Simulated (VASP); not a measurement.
Level of theory: PBE GGA, VASP's PBE PAW potentials (set 64) (plane waves; VASP 6.6.1).

A VASP calculation is set up with these files.

File POSCAR:
```
MgO slab of MgO/V
2.976920
  1.0000000000   0.0000000000   0.0000000000
  0.0000000000   1.0000000000   0.0000000000
  0.0000000000   0.0000000000   7.1600849200
O Mg
4 4
Cartesian
  0.5000000000   0.0000000000   2.4970827190
  0.5000000000   0.0000000000   3.9367524698
  0.0000000000   0.5000000000   3.2233324502
  0.0000000000   0.5000000000   4.6630022010
  0.0000000000   0.5000000000   2.5131708606
  0.5000000000   0.0000000000   3.2197411184
  0.0000000000   0.5000000000   3.9403438016
  0.5000000000   0.0000000000   4.6469140594
```

KPOINTS:
```
kpoints
0
gamma
 8 8 1
```

### INCAR
```
SYSTEM = MgO slab of MgO/V
PREC = Normal
ENCUT = 450
EDIFF = 1E-6
NELM = 100
ALGO = Normal
LREAL = Auto
LASPH = .TRUE.
ISMEAR = 0
SIGMA = 0.05
GGA = PE
LWAVE = .FALSE.
LCHARG = .FALSE.
NELMIN = 4
LDIPOL = .TRUE.
IDIPOL = 3
DIPOL = 0.5 0.5 0.5
SYMPREC = 1E-4
LVHAR = .TRUE.
LORBIT = 11
```

POTCAR, in this order: O Mg (PBE.64 set). Program: vasp_std. Read from the step before: WAVECAR.

What VASP printed:

File OSZICAR:
```
       N       E                     dE             d eps       ncg     rms          rms(c)
DAV:   1    -0.467102503422E+02   -0.46710E+02   -0.74485E-05   708   0.701E-02    0.154E-02
DAV:   2    -0.467102446837E+02    0.56584E-05   -0.34894E-05   823   0.529E-02    0.102E-03
DAV:   3    -0.467102450094E+02   -0.32564E-06   -0.40374E-06   693   0.131E-02    0.159E-03
DAV:   4    -0.467102449207E+02    0.88710E-07   -0.21537E-07   475   0.377E-03
   1 F= -.46710245E+02 E0= -.46710245E+02  d E =-.371794E-17
```

OUTCAR:
```
------------------------ aborting loop because EDIFF is reached ----------------------------------------
  FORCE on cell =-STRESS in cart. coord.  units (eV):
  Direction    XX          YY          ZZ          XY          YZ          ZX
  --------------------------------------------------------------------------------------
  Total       -2.7759206     -2.7759206     -0.3956731      0.0000000      0.0000000      0.0000000
  in kB      -23.5449598    -23.5449598     -3.3560428      0.0000000      0.0000000      0.0000000
  external PRESSURE =     -16.8153208 kB  Pullay stress =       0.0000000 kB
  volume of cell :      188.89
      direct lattice vectors                 reciprocal lattice vectors
     2.976920000  0.000000000  0.000000000     0.335917660  0.000000000  0.000000000
     0.000000000  2.976920000  0.000000000     0.000000000  0.335917660  0.000000000
     0.000000000  0.000000000 21.315000000     0.000000000  0.000000000  0.046915318
 POSITION                                       TOTAL-FORCE (eV/Angst)
 -----------------------------------------------------------------------------------
      1.48846      0.00000      7.43362         0.000000     -0.000000     -0.022014
      1.48846      0.00000     11.71940        -0.000000     -0.000000     -0.007662
      0.00000      1.48846      9.59560         0.000000     -0.000000      0.007662
      0.00000      1.48846     13.88138        -0.000000     -0.000000      0.022014
      0.00000      1.48846      7.48151         0.000000      0.000000      0.003916
      1.48846      0.00000      9.58491         0.000000     -0.000000      0.023041
      0.00000      1.48846     11.73009         0.000000     -0.000000     -0.023041
      1.48846      0.00000     13.83349         0.000000      0.000000     -0.003916
 -----------------------------------------------------------------------------------
    total drift:                                0.000000      0.000000      0.000000
  FREE ENERGIE OF THE ION-ELECTRON SYSTEM (eV)
  ---------------------------------------------------
  free  energy   TOTEN  =       -46.7102449207 eV

  energy  without entropy=      -46.7102449207  energy(sigma->0) =      -46.71024492

 total charge

# of ion       s       p       d       tot
------------------------------------------
    1        1.552   3.505   0.000   5.058
    2        1.552   3.557   0.000   5.109
    3        1.552   3.557   0.000   5.109
    4        1.552   3.505   0.000   5.058
    5        0.144   0.158   0.066   0.368
    6        0.148   0.176   0.077   0.400
    7        0.148   0.176   0.077   0.400
    8        0.144   0.158   0.066   0.368
--------------------------------------------------
tot          6.792  14.793   0.285  21.871
```
(Selected blocks of OUTCAR.)

At this cut-off the stress carries a Pulay error, which pulls relaxed volumes low.

The cell is a thin slab with vacuum, built from MgO (rock salt).
